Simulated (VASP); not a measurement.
# A VASP study of Fe2B (SCAN): structure first, properties next

What structure does Fe2B take at this level, and what are its properties? The steps: magnetic order: ferromagnetic, magnetic order: antiferromagnetic within the cell, magnetic order: antiferromagnetic, q = (0, 0, 1/2), magnetic order: antiferromagnetic, q = (1/2, 1/2, 1/2), magnetic order: antiferromagnetic, q = (1/2, 0, 0), the orders side by side, full relaxation (SCAN), second relaxation, density, ELF and potential (SCAN), bands along the symmetry lines (SCAN), density of states (SCAN), volume scan with SCAN, fit for SCAN, zone-centre phonons (SCAN) and relaxing the atoms (SCAN), changed input. The start is a cell from a database of measured crystal structures.

Method: SCAN, spin-polarised from a ferromagnetic start; plane waves and PAW (Fe, B), in the first sound run; inputs show where later runs differ, in VASP 6.6.1.

Most raw output is cut from this account.

### Step 1. The starting structure

The structure is tetragonal, space group I4/mcm (No. 140). Conventional cell: a = 5.109 Å, b = 5.109 Å, c = 4.249 Å, α = 90.00°, β = 90.00°, γ = 90.00°. Nearest to Fe lie 4 B at 2.18 Å and 1 Fe at 2.40 Å. Nearest to B lie 2 B at 2.12 Å and 8 Fe at 2.18 Å. Farther neighbours are not listed.

Coordinates:

```
Fe B
1.0
    -2.55450    2.55450    2.12450
     2.55450   -2.55450    2.12450
     2.55450    2.55450   -2.12450
Fe B
4 2
Direct
  0.66610 0.16610 0.83220
  0.16610 0.33390 0.50000
  0.33390 0.83390 0.16780
  0.83390 0.66610 0.50000
  0.25000 0.25000 0.00000
  0.75000 0.75000 0.00000
```

### Step 2. Magnetic order: ferromagnetic

The properties of a magnet depend on its order, so a few collinear patterns are compared first on the cell as listed, beginning with all moments parallel. SCAN adds the kinetic-energy density; it is numerically more delicate than r2SCAN.

The input, INCAR:

```
SYSTEM = Fe2B
PREC = Accurate
ENCUT = 420
EDIFF = 1E-06
NELM = 100
ISMEAR = 1
SIGMA = 0.2
LREAL = .FALSE.
ALGO = Normal
METAGGA = SCAN
LASPH = .TRUE.
NBANDS = 35
ISPIN = 2
MAGMOM = 3 3 3 3 0 0
LMAXMIX = 4
LORBIT = 11
LWAVE = .FALSE.
LCHARG = .FALSE.
KPAR = 8
ISIF = 2
```

The input, POSCAR:

```
Fe2B
1.0
   -2.5545000000      2.5545000000      2.1245000000
    2.5545000000     -2.5545000000      2.1245000000
    2.5545000000      2.5545000000     -2.1245000000
Fe B
4 2
Direct
    0.6661000000      0.1661000000      0.8322000000
    0.1661000000      0.3339000000      0.5000000000
    0.3339000000      0.8339000000      0.1678000000
    0.8339000000      0.6661000000      0.5000000000
    0.2500000000      0.2500000000      0.0000000000
    0.7500000000      0.7500000000      0.0000000000
```

The input, KPOINTS:

```
Automatic mesh
0
Gamma
7 7 7
0 0 0
```

Potentials, in the order of the species: Fe and B (PBE family, release 64).

Started as:

```bash
$ mpirun -np 8 vasp_std
```

It took 1.9 min on 8 MPI ranks of AMD EPYC 7R43, shared host; peak memory 1.6 GiB; 15 min of CPU time.

SCAN-type functionals tend to overstate the moments of itinerant magnets. The PAW data sets were made with PBE, which is usual practice but a small mismatch for other functionals. At this level the cell is under a tension of 4.4 GPa, so at these settings it is away from equilibrium.

This step gave:

* SCF cycles: 22
* electrons: 38
* bands: 35
* irreducible k-points: 40
* symmetry operations: 16
* free energy (TOTEN): -89.0322 eV
* energy at zero smearing: -89.0327 eV
* Fermi energy: 7.068 eV
* pressure: -4.440 GPa
* moment of the cell, from the last line of the log: 9.368 μB
* metallic: yes

Spin moment in the PAW sphere by atom:

| atom | spin moment in the PAW sphere (μB) |
| --- | --- |
| Fe1 | 2.48 |
| Fe2 | 2.48 |
| Fe3 | 2.48 |
| Fe4 | 2.48 |
| B5 | -0.23 |
| B6 | -0.23 |

Force by atom:

| atom | x (eV/Å) | y (eV/Å) | z (eV/Å) | size |
| --- | --- | --- | --- | --- |
| Fe1 | 0.125 | 0.125 | 0.000 | 0.177 |
| Fe2 | -0.125 | 0.125 | 0.000 | 0.177 |
| Fe3 | -0.125 | -0.125 | 0.000 | 0.177 |
| Fe4 | 0.125 | -0.125 | 0.000 | 0.177 |
| B5 | 0.000 | 0.000 | 0.000 | 0.000 |
| B6 | 0.000 | 0.000 | 0.000 | 0.000 |

The run ends ferromagnetic with a largest moment of 2.48 μB, and the mesh shows no gap.

### Step 3. Magnetic order: antiferromagnetic within the cell

This step: SCAN, spin-polarised from an antiferromagnetic start; plane waves and PAW (Fe, B) (VASP 6.6.1).

Next, a pattern with opposite moments.

INCAR: that of step 2 with these lines changed.

```diff
@@ -11,5 +11,5 @@
 LASPH = .TRUE.
-NBANDS = 35
+NBANDS = 28
 ISPIN = 2
-MAGMOM = 3 3 3 3 0 0
+MAGMOM = 3 -3 3 -3 0 0
 LMAXMIX = 4
```

POSCAR is that of step 2.

KPOINTS is that of step 2.

Started as:

```bash
$ mpirun -np 8 vasp_std
```

Run time: 88 s. Hardware: 8 MPI ranks; peak memory 1.6 GiB.

At this level the cell is under a tension of 6.4 GPa, so at these settings it is away from equilibrium.

This step gave:

```
bands               : 28
free energy (TOTEN) : -88.1577 eV
Fermi energy        : 6.958 eV
pressure            : -6.354 GPa
```

Spin moment in the PAW sphere by atom:

| atom | spin moment in the PAW sphere (μB) |
| --- | --- |
| Fe1 | 2.23 |
| Fe2 | -2.23 |
| Fe3 | 2.23 |
| Fe4 | -2.23 |
| B5 | 0.00 |
| B6 | 0.00 |

Force by atom:

| atom | x (eV/Å) | y (eV/Å) | z (eV/Å) | size |
| --- | --- | --- | --- | --- |
| Fe1 | 0.412 | 0.412 | 0.000 | 0.583 |
| Fe2 | -0.412 | 0.412 | 0.000 | 0.583 |
| Fe3 | -0.412 | -0.412 | 0.000 | 0.583 |
| Fe4 | 0.412 | -0.412 | 0.000 | 0.583 |
| B5 | 0.000 | 0.000 | 0.000 | 0.000 |
| B6 | 0.000 | 0.000 | 0.000 | 0.000 |

The energy lies +145.8 meV an atom from the first pattern. The run ends antiferromagnetic with a largest moment of 2.23 μB, and the mesh shows no gap.

### Step 4. Magnetic order: antiferromagnetic, q = (0, 0, 1/2)

System of this step: Fe2B. It takes space group I4/mcm (No. 140, tetragonal). The conventional cell has a = 5.109 Å, b = 5.109 Å, c = 4.249 Å, α = 90.00°, β = 90.00°, γ = 90.00°. Fe has 4 B at 2.18 Å and 1 Fe at 2.40 Å nearest. Nearest to Fe lie 4 B at 2.18 Å and 1 Fe at 2.40 Å. Nearest to B lie 2 B at 2.12 Å and 8 Fe at 2.18 Å. Farther neighbours are not listed.

Next, a pattern with opposite moments, which needs a doubled cell; q is given in the reciprocal vectors of the primitive cell.

INCAR: that of step 3 with these lines changed.

```diff
@@ -11,5 +11,5 @@
 LASPH = .TRUE.
-NBANDS = 28
+NBANDS = 56
 ISPIN = 2
-MAGMOM = 3 -3 3 -3 0 0
+MAGMOM = 3 -3 3 -3 3 -3 3 -3 0 0 0 0
 LMAXMIX = 4
```

The input, POSCAR:

```
Fe2B
1.0
   -2.5545000000      2.5545000000      2.1245000000
    2.5545000000     -2.5545000000      2.1245000000
    5.1090000000      5.1090000000     -4.2490000000
Fe B
8 4
Direct
    0.6661000000      0.1661000000      0.4161000000
    0.6661000000      0.1661000000      0.9161000000
    0.1661000000      0.3339000000      0.2500000000
    0.1661000000      0.3339000000      0.7500000000
    0.3339000000      0.8339000000      0.0839000000
    0.3339000000      0.8339000000      0.5839000000
    0.8339000000      0.6661000000      0.2500000000
    0.8339000000      0.6661000000      0.7500000000
    0.2500000000      0.2500000000      0.0000000000
    0.2500000000      0.2500000000      0.5000000000
    0.7500000000      0.7500000000      0.0000000000
    0.7500000000      0.7500000000      0.5000000000
```

KPOINTS is that of step 3.

Started as:

```bash
$ mpirun -np 8 vasp_std
```

Elapsed: 10 min, on 8 MPI ranks; peak memory 4.3 GiB; 80 min of CPU time.

At this level the cell is under a tension of 4.3 GPa, so at these settings it is away from equilibrium.

This step gave:

```
SCF cycles              : 27
electrons               : 76
bands                   : 56
irreducible k-points    : 64
symmetry operations     : 8
free energy (TOTEN)     : -176.7745 eV
energy at zero smearing : -176.7743 eV
Fermi energy            : 7.009 eV
pressure                : -4.331 GPa
```

Spin moment in the PAW sphere by atom:

| atom | spin moment in the PAW sphere (μB) |
| --- | --- |
| Fe1 | 2.36 |
| Fe2 | -2.36 |
| Fe3 | 2.48 |
| Fe4 | -2.48 |
| Fe5 | 2.36 |
| Fe6 | -2.36 |
| Fe7 | 2.48 |
| Fe8 | -2.48 |
| B9 | 0.00 |
| B10 | 0.00 |
| B11 | 0.00 |
| B12 | 0.00 |

Force by atom:

| atom | x (eV/Å) | y (eV/Å) | z (eV/Å) | size |
| --- | --- | --- | --- | --- |
| Fe1 | -0.512 | -0.512 | 0.000 | 0.724 |
| Fe2 | -0.512 | -0.512 | 0.000 | 0.724 |
| Fe3 | 0.084 | -0.084 | 0.000 | 0.119 |
| Fe4 | 0.084 | -0.084 | 0.000 | 0.119 |
| Fe5 | 0.512 | 0.512 | 0.000 | 0.724 |
| Fe6 | 0.512 | 0.512 | 0.000 | 0.724 |
| Fe7 | -0.084 | 0.084 | 0.000 | 0.119 |
| Fe8 | -0.084 | 0.084 | 0.000 | 0.119 |
| B9 | 0.000 | 0.000 | 0.000 | 0.000 |
| B10 | 0.000 | 0.000 | 0.000 | 0.000 |
| B11 | 0.000 | 0.000 | 0.000 | 0.000 |
| B12 | 0.000 | 0.000 | 0.000 | 0.000 |

The energy lies +107.6 meV an atom from the first pattern. The run ends antiferromagnetic with a largest moment of 2.48 μB, and the mesh shows no gap.

### Step 5. Magnetic order: antiferromagnetic, q = (1/2, 1/2, 1/2)

INCAR is that of step 4.

The input, POSCAR:

```
Fe2B
1.0
    0.0000000000      0.0000000000      4.2490000000
    0.0000000000      5.1090000000      0.0000000000
   -5.1090000000      0.0000000000      0.0000000000
Fe B
8 4
Direct
    0.0000000000      0.6661000000      0.8339000000
    0.5000000000      0.1661000000      0.3339000000
    0.0000000000      0.1661000000      0.6661000000
    0.5000000000      0.6661000000      0.1661000000
    0.5000000000      0.8339000000      0.6661000000
    0.0000000000      0.3339000000      0.1661000000
    0.5000000000      0.3339000000      0.8339000000
    0.0000000000      0.8339000000      0.3339000000
    0.2500000000      0.0000000000      0.0000000000
    0.7500000000      0.5000000000      0.5000000000
    0.7500000000      0.0000000000      0.0000000000
    0.2500000000      0.5000000000      0.5000000000
```

The input, KPOINTS:

```
Automatic mesh
0
Gamma
5 5 5
0 0 0
```

Started as:

```bash
$ mpirun -np 8 vasp_std
```

Elapsed: 3.6 min, on 8 MPI ranks; peak memory 2.7 GiB.

At this level the cell is under a tension of 5.1 GPa, so at these settings it is away from equilibrium.

This step gave:

```yaml
scf_cycles: 22
irreducible_k_points: 27
free_energy_toten: -176.3409 eV
fermi_energy: 7.079 eV
pressure: -5.053 GPa
```

Spin moment in the PAW sphere by atom:

| atom | spin moment in the PAW sphere (μB) |
| --- | --- |
| Fe1 | 2.41 |
| Fe2 | -2.41 |
| Fe3 | 2.41 |
| Fe4 | -2.41 |
| Fe5 | 2.41 |
| Fe6 | -2.41 |
| Fe7 | 2.41 |
| Fe8 | -2.41 |
| B9 | 0.00 |
| B10 | 0.00 |
| B11 | 0.00 |
| B12 | 0.00 |

Force by atom:

| atom | x (eV/Å) | y (eV/Å) | z (eV/Å) | size |
| --- | --- | --- | --- | --- |
| Fe1 | 0.330 | 0.171 | 0.000 | 0.372 |
| Fe2 | 0.330 | 0.171 | 0.000 | 0.372 |
| Fe3 | -0.330 | 0.171 | 0.000 | 0.372 |
| Fe4 | -0.330 | 0.171 | 0.000 | 0.372 |
| Fe5 | -0.330 | -0.171 | 0.000 | 0.372 |
| Fe6 | -0.330 | -0.171 | 0.000 | 0.372 |
| Fe7 | 0.330 | -0.171 | 0.000 | 0.372 |
| Fe8 | 0.330 | -0.171 | 0.000 | 0.372 |
| B9 | 0.000 | 0.000 | 0.000 | 0.000 |
| B10 | 0.000 | 0.000 | 0.000 | 0.000 |
| B11 | 0.000 | 0.000 | 0.000 | 0.000 |
| B12 | 0.000 | 0.000 | 0.000 | 0.000 |

The energy lies +143.7 meV an atom from the first pattern. The run ends antiferromagnetic with a largest moment of 2.41 μB, and the mesh shows no gap.

### Step 6. Magnetic order: antiferromagnetic, q = (1/2, 0, 0)

INCAR is that of step 5.

The input, POSCAR:

```
Fe2B
1.0
   -5.1090000000      5.1090000000      4.2490000000
    2.5545000000     -2.5545000000      2.1245000000
    2.5545000000      2.5545000000     -2.1245000000
Fe B
8 4
Direct
    0.3330500000      0.1661000000      0.8322000000
    0.8330500000      0.1661000000      0.8322000000
    0.0830500000      0.3339000000      0.5000000000
    0.5830500000      0.3339000000      0.5000000000
    0.1669500000      0.8339000000      0.1678000000
    0.6669500000      0.8339000000      0.1678000000
    0.4169500000      0.6661000000      0.5000000000
    0.9169500000      0.6661000000      0.5000000000
    0.1250000000      0.2500000000      0.0000000000
    0.6250000000      0.2500000000      0.0000000000
    0.3750000000      0.7500000000      0.0000000000
    0.8750000000      0.7500000000      0.0000000000
```

The input, KPOINTS:

```
Automatic mesh
0
Gamma
7 7 7
0 0 0
```

Started as:

```bash
$ mpirun -np 8 vasp_std
```

Wall time 32 min (8 MPI ranks); peak memory 8 GiB; 3.8 h of CPU time.

At this level the cell is under a tension of 6.6 GPa, so at these settings it is away from equilibrium.

This step gave:

* SCF cycles: 26
* irreducible k-points: 172
* symmetry operations: 2
* free energy (TOTEN): -176.4096 eV
* energy at zero smearing: -176.4120 eV
* Fermi energy: 7.14 eV
* pressure: -6.635 GPa

Spin moment in the PAW sphere by atom:

| atom | spin moment in the PAW sphere (μB) |
| --- | --- |
| Fe1 | 2.35 |
| Fe2 | -2.35 |
| Fe3 | 2.34 |
| Fe4 | -2.34 |
| Fe5 | 2.35 |
| Fe6 | -2.35 |
| Fe7 | 2.34 |
| Fe8 | -2.34 |
| B9 | -0.10 |
| B10 | 0.10 |
| B11 | -0.10 |
| B12 | 0.10 |

Force by atom:

| atom | x (eV/Å) | y (eV/Å) | z (eV/Å) | size |
| --- | --- | --- | --- | --- |
| Fe1 | 0.06 | -0.53 | -0.27 | 0.60 |
| Fe2 | 0.06 | -0.53 | -0.27 | 0.60 |
| Fe3 | -0.23 | 0.31 | 1.03 | 1.11 |
| Fe4 | -0.23 | 0.31 | 1.03 | 1.11 |
| Fe5 | -0.06 | 0.53 | 0.27 | 0.60 |
| Fe6 | -0.06 | 0.53 | 0.27 | 0.60 |
| Fe7 | 0.23 | -0.31 | -1.03 | 1.11 |
| Fe8 | 0.23 | -0.31 | -1.03 | 1.11 |
| B9 | 0.04 | -0.07 | 0.03 | 0.09 |
| B10 | 0.04 | -0.07 | 0.03 | 0.09 |
| B11 | -0.04 | 0.07 | -0.03 | 0.09 |
| B12 | -0.04 | 0.07 | -0.03 | 0.09 |

The energy lies +137.8 meV an atom from the first pattern. The run ends antiferromagnetic with a largest moment of 2.35 μB, and the mesh shows no gap.

### Step 7. The orders side by side

This step: collinear orders at SCAN; plane waves and PAW (VASP 6.6.1).

No new run; the numbers come from the runs before.

Patterns, by row:

| start | atoms | energy less that of the first (meV/atom) | largest site moment (μB) | end state |
| --- | --- | --- | --- | --- |
| ferromagnetic | 6 | 0 | 2.48 | ferromagnetic |
| antiferromagnetic within the cell | 6 | 145.8 | 2.23 | antiferromagnetic |
| antiferromagnetic, q = (0, 0, 1/2) | 12 | 107.6 | 2.48 | antiferromagnetic |
| antiferromagnetic, q = (1/2, 1/2, 1/2) | 12 | 143.7 | 2.41 | antiferromagnetic |
| antiferromagnetic, q = (1/2, 0, 0) | 12 | 137.8 | 2.35 | antiferromagnetic |

The session goes on in the lowest magnetic state found: ferromagnetic. The next one lies 107.6 meV an atom higher.

### Step 8. Full relaxation (SCAN)

This step: SCAN, spin-polarised from a ferromagnetic start; plane waves and PAW (Fe, B) (VASP 6.6.1).

System of this step: Fe2B. Symmetry: I4/mcm, No. 140, tetragonal system. The conventional cell has a = 5.109 Å, b = 5.109 Å, c = 4.249 Å, α = 90.00°, β = 90.00°, γ = 90.00°. Fe has 4 B at 2.18 Å and 1 Fe at 2.40 Å nearest. B has 2 B at 2.12 Å and 8 Fe at 2.18 Å nearest. Farther neighbours are not listed.

The start need not lie at this functional's minimum. ISIF = 3 frees volume, shape and positions, and EDIFFG sets the threshold on forces and stress at which the search stops.

INCAR: that of step 6 with these lines changed.

```diff
@@ -11,5 +11,5 @@
 LASPH = .TRUE.
-NBANDS = 56
+NBANDS = 34
 ISPIN = 2
-MAGMOM = 3 -3 3 -3 3 -3 3 -3 0 0 0 0
+MAGMOM = 2.48 2.48 2.48 2.48 -0.23 -0.23
 LMAXMIX = 4
@@ -19,2 +19,5 @@
 KPAR = 8
-ISIF = 2
+IBRION = 2
+NSW = 60
+ISIF = 3
+EDIFFG = -0.01
```

The input, POSCAR:

```
Fe2B
1.0
   -2.5545000000      2.5545000000      2.1245000000
    2.5545000000     -2.5545000000      2.1245000000
    2.5545000000      2.5545000000     -2.1245000000
Fe B
4 2
Direct
    0.6661000000      0.1661000000      0.8322000000
    0.1661000000      0.3339000000      0.5000000000
    0.3339000000      0.8339000000      0.1678000000
    0.8339000000      0.6661000000      0.5000000000
    0.2500000000      0.2500000000      0.0000000000
    0.7500000000      0.7500000000      0.0000000000
```

KPOINTS is that of step 6.

Started as:

```bash
$ mpirun -np 8 vasp_std
```

Elapsed: 10 min, on 8 MPI ranks; peak memory 1.6 GiB.

The magnetic order is the lowest of the few collinear ones that converged above; longer or canted patterns were not tried. The run keeps the 16 symmetry operations of its start, so it cannot find a distortion of lower symmetry.

Relaxation path:

| step | energy less that of the first step (eV) | largest force (eV/Å) | pressure (GPa) | volume (Å³) |
| --- | --- | --- | --- | --- |
| 1 | 0.0000 | 0.1770 | -4.44 | 55.45 |
| 2 | -0.0199 | 0.0467 | 5.07 | 53.42 |
| 3 | -0.0266 | 0.1003 | 2.05 | 54.04 |
| 4 | -0.0255 | 0.1255 | 0.46 | 54.38 |
| 5 | -0.0283 | 0.0244 | 0.21 | 54.43 |
| 6 | -0.0285 | 0.0094 | 0.12 | 54.45 |
| 7 | -0.0285 | 0.0109 | 0.11 | 54.45 |
| 8 | -0.0285 | 0.0135 | 0.11 | 54.45 |
| 9 | -0.0282 | 0.0044 | -0.10 | 54.50 |

| conventional cell, symmetrised | before | after | change |
| --- | --- | --- | --- |
| a (Å) | 5.109 | 5.065 | -0.9 % |
| b (Å) | 5.109 | 5.065 | -0.9 % |
| c (Å) | 4.249 | 4.250 | +0.0 % |
| volume (Å³/atom) | 9.24 | 9.08 | -1.7 % |

The atoms that moved most (Å, as changes of fractional coordinates times the final cell):

| atom | dx | dy | dz | length |
| --- | --- | --- | --- | --- |
| Fe2 | -0.009 | 0.009 | 0.000 | 0.012 |
| Fe4 | 0.009 | -0.009 | 0.000 | 0.012 |
| Fe3 | -0.009 | -0.009 | 0.000 | 0.012 |
| Fe1 | 0.009 | 0.009 | 0.000 | 0.012 |

Final coordinates:

```xyz
6
Lattice="-2.5323 2.5323 2.1248 2.5323 -2.5323 2.1248 2.5323 2.5323 -2.1248" Properties=species:S:1:pos:R:3 pbc="T T T"
Fe    0.8498    3.3821    0.0000
Fe    1.6825    0.8498    0.0000
Fe    1.6825   -0.8498    2.1248
Fe    0.8498    1.6825    2.1248
B     0.0000    0.0000    1.0624
B     0.0000    0.0000    3.1872
```

Numbers from this step:

```yaml
electrons: 38
bands: 34
irreducible_k_points: 40
symmetry_operations: 16
free_energy_toten: -89.0604 eV
energy_at_zero_smearing: -89.0605 eV
fermi_energy: 7.229 eV
pressure: -0.1016 GPa
moment_of_the_cell_from_the_last_line_of_the_log: 9.288 μB
scf_cycles_over_all_ionic_steps: 90
```

Spin moment in the PAW sphere by atom:

| atom | spin moment in the PAW sphere (μB) |
| --- | --- |
| Fe1 | 2.45 |
| Fe2 | 2.45 |
| Fe3 | 2.45 |
| Fe4 | 2.45 |
| B5 | -0.23 |
| B6 | -0.23 |

It ends with a largest force of 0.004 eV/Å and a pressure of -0.10 GPa.

### Step 9. Second relaxation

The basis stayed that of the start cell while the cell moved. A rerun from the cell reached resets it; the error of the finite cutoff stays.

INCAR is that of step 8.

The input, POSCAR:

```
Fe2B
1.0
   -2.5322920880      2.5322920880      2.1247853805
    2.5322920880     -2.5322920880      2.1247853805
    2.5322920880      2.5322920880     -2.1247853805
Fe B
4 2
Direct
    0.6677971263      0.1677971263      0.8355942526
    0.1677971263      0.3322028737      0.5000000000
    0.3322028737      0.8322028737      0.1644057474
    0.8322028737      0.6677971263      0.5000000000
    0.2500000000      0.2500000000      0.0000000000
    0.7500000000      0.7500000000      0.0000000000
```

KPOINTS is that of step 8.

Started as:

```bash
$ mpirun -np 8 vasp_std
```

Run time: 4.8 min. Hardware: 8 MPI ranks; peak memory 1.6 GiB.

Little changed from the start: no atom moved by 0.005 Å and no cell edge by 0.1 %.

Numbers from this step:

```
free energy (TOTEN)                               : -89.0584 eV
energy at zero smearing                           : -89.0585 eV
Fermi energy                                      : 7.235 eV
pressure                                          : 0.02293 GPa
moment of the cell, from the last line of the log : 9.284 μB
SCF cycles over all ionic steps                   : 45
```

It ends with a largest force of 0.003 eV/Å and a pressure of 0.02 GPa. The volume moved by only 0.06 %, so the volume is settled.

[end of part 1 of 3]

[Lines on the potential files, build, host, timing and source positions are cut from VASP's logs without a mark.]

[Logs are printed without paths, hosts, clocks, repeated set-up lines and the standing remarks that a program may print on its own settings, such as how far it seeks lower states.]

[Hosts, paths, dates, database ids (printed as entryN), source tags and the programs' standing remarks are cut or masked in the printed files.]

[A measured line is paired with the nearest computed mode of its activity, which favours agreement.]

[In band tables of VASP the shares of atoms and orbitals are scaled to a sum of 1 inside the atoms' spheres.]
